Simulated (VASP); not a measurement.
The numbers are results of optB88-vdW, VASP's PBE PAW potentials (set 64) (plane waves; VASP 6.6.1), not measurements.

Input for VASP

INCAR:
```
SYSTEM=Mg2Ge
PREC=Accurate; ENCUT=520; LREAL=.False.
LASPH=.True.; ICHARG=11
EDIFF=1E-7; NELM=100; ALGO=Normal
LMAXMIX=4
ISMEAR=0; SIGMA=0.05
GGA=BO; LUSE_VDW=.True.; AGGAC=0.0
PARAM1=0.1833333333; PARAM2=0.22
LWAVE=.False.; LCHARG=.False.; LORBIT=11
```

KPOINTS:
```
k-points along high-symmetry lines
15
Line-mode
Reciprocal
  0.000000   0.000000   0.000000 ! GAMMA
  0.500000   0.000000   0.500000 ! X

  0.500000   0.000000   0.500000 ! X
  0.625000   0.250000   0.625000 ! U

  0.375000   0.375000   0.750000 ! K
  0.000000   0.000000   0.000000 ! GAMMA

  0.000000   0.000000   0.000000 ! GAMMA
  0.500000   0.500000   0.500000 ! L

  0.500000   0.500000   0.500000 ! L
  0.500000   0.250000   0.750000 ! W

  0.500000   0.250000   0.750000 ! W
  0.500000   0.000000   0.500000 ! X
```

### POSCAR
```
Mg2Ge
1
    0.0000000000     3.1899238299     3.1899238299
    3.1899238299     0.0000000000     3.1899238299
    3.1899238299     3.1899238299     0.0000000000
Mg Ge
2 1
Direct
  0.2500000000   0.2500000000   0.2500000000
  0.7500000000   0.7500000000   0.7500000000
  0.0000000000   0.0000000000   0.0000000000
```

POTCAR, in this order: Mg Ge_d (PBE.64 set). Program: vasp_std. Read from the step before: CHGCAR.

The resulting files:

### OSZICAR
```
       N       E                     dE             d eps       ncg     rms          rms(c)
DAV:   1     0.845527829793E+02    0.84553E+02   -0.90344E+03  2415   0.232E+03
DAV:   2     0.873140978495E+01   -0.75821E+02   -0.73539E+02  2395   0.413E+02
DAV:   3    -0.511566195683E+00   -0.92430E+01   -0.89034E+01  2960   0.961E+01
DAV:   4    -0.772681371859E+00   -0.26112E+00   -0.26102E+00  2675   0.170E+01
DAV:   5    -0.778783601293E+00   -0.61022E-02   -0.61017E-02  3123   0.277E+00
DAV:   6    -0.778987637587E+00   -0.20404E-03   -0.20403E-03  2743   0.415E-01
DAV:   7    -0.778999417586E+00   -0.11780E-04   -0.11780E-04  3349   0.924E-02
DAV:   8    -0.778999748228E+00   -0.33064E-06   -0.33024E-06  2746   0.125E-02
DAV:   9    -0.778999760834E+00   -0.12607E-07   -0.13012E-07  2210   0.240E-03
   1 F= -.77899976E+00 E0= -.77899940E+00  d E =-.716871E-06
```

**OUTCAR**
```
 val. band max:        3.4501460604   @ k =   0.0000   0.0000   0.0000

 cond. band min:       3.7421714794   @ k =   0.5000   0.0000   0.5000



 k-point     1 :       0.0000    0.0000    0.0000
  band No.  band energies     occupation
      1     -20.2415      2.00000
      2     -20.2415      2.00000
      3     -20.2415      2.00000
      4     -20.2225      2.00000
      5     -20.2225      2.00000
      6      -6.2985      2.00000
      7       3.4501      1.99998
      8       3.4501      1.99998
      9       3.4501      1.99998
     10       4.5376      0.00000
     11       6.3530      0.00000
     12       6.3530      0.00000
     13       6.3530      0.00000

 k-point     2 :       0.0357    0.0000    0.0357
  band No.  band energies     occupation
      1     -20.2415      2.00000
      2     -20.2415      2.00000
      3     -20.2415      2.00000
      4     -20.2225      2.00000
      5     -20.2225      2.00000
      6      -6.2844      2.00000
      7       3.2519      2.00000
      8       3.3985      2.00000
      9       3.3985      2.00000
     10       4.7473      0.00000
     11       6.2915      0.00000
     12       6.4272      0.00000
     13       6.4272      0.00000

 k-point     3 :       0.0714    0.0000    0.0714
  band No.  band energies     occupation
      1     -20.2416      2.00000
      2     -20.2414      2.00000
      3     -20.2414      2.00000
      4     -20.2226      2.00000
      5     -20.2225      2.00000
      6      -6.2423      2.00000
      7       2.8585      2.00000
      8       3.2587      2.00000
      9       3.2587      2.00000
     10       5.1691      0.00000
     11       6.1261      0.00000
     12       6.6342      0.00000
     13       6.6342      0.00000

 k-point     4 :       0.1071    0.0000    0.1071
  band No.  band energies     occupation
      1     -20.2416      2.00000
      2     -20.2413      2.00000
      3     -20.2412      2.00000
      4     -20.2226      2.00000
...
```

The density is held fixed in this step, so its total energy and stress have no physical meaning.

The compound is Mg2Ge in the antifluorite structure. It was relaxed first.
